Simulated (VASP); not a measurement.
A convergence study with VASP on Sn (diamond): one setting is varied, all else stays as given below, so the limit is that of these other settings.

```yaml
crystal:
  lattice:
    - [0.00000, 3.24450, 3.24450]
    - [3.24450, 0.00000, 3.24450]
    - [3.24450, 3.24450, 0.00000]
  atoms:
    - { symbol: Sn, position: [0.00000, 0.00000, 0.00000] }
    - { symbol: Sn, position: [0.25000, 0.25000, 0.25000] }
```

These are PBEsol GGA, VASP's PBE PAW potentials (set 64) (plane waves; VASP) values and carry that method's errors. The tightest run used: 550 eV cut-off, 12×12×12 Monkhorst-Pack mesh, Gaussian smearing of 0.050 eV, potentials Sn_d.

Question: The settings run are 1×1×1 mesh; 2×2×2 mesh; 3×3×3 mesh; 4×4×4 mesh; 5×5×5 mesh; 6×6×6 mesh; 7×7×7 mesh; 8×8×8 mesh; 9×9×9 mesh; 10×10×10 mesh; 11×11×11 mesh; 12×12×12 mesh. From which on does the stress (every component) stay within 0.2 GPa of the tightest run?

Answer: From 6×6×6 mesh on: it is off by 0.01 there and by no more than 0.2 in any finer run, while 5×5×5 mesh is off by 0.26.
| setting | E (eV/atom) | pressure (GPa) | irreducible k-points | difference judged (GPa) |
|---|---|---|---|---|
| 1×1×1 mesh | 3.6063 | 59.85 | 1 | 58.90 |
| 2×2×2 mesh | -4.1282 | 0.98 | 2 | 0.04 |
| 3×3×3 mesh | -3.9270 | 2.90 | 4 | 1.95 |
| 4×4×4 mesh | -4.2255 | 0.89 | 10 | 0.06 |
| 5×5×5 mesh | -4.1894 | 1.20 | 10 | 0.26 |
| 6×6×6 mesh | -4.2298 | 0.96 | 28 | 0.01 |
| 7×7×7 mesh | -4.2215 | 0.98 | 20 | 0.03 |
| 8×8×8 mesh | -4.2306 | 0.96 | 60 | 0.01 |
| 9×9×9 mesh | -4.2279 | 0.94 | 35 | 0.00 |
| 10×10×10 mesh | -4.2307 | 0.95 | 110 | 0.00 |
| 11×11×11 mesh | -4.2297 | 0.96 | 56 | 0.01 |
| 12×12×12 mesh | -4.2307 | 0.95 | 182 | 0.00 |

Left out are rungs that failed or repeat a setting and relaxations that didn't move; long series are thinned to 24 rows.

The compound is Sn in the diamond structure, grey tin, stable below 13 °C. The cell was not relaxed at this level.
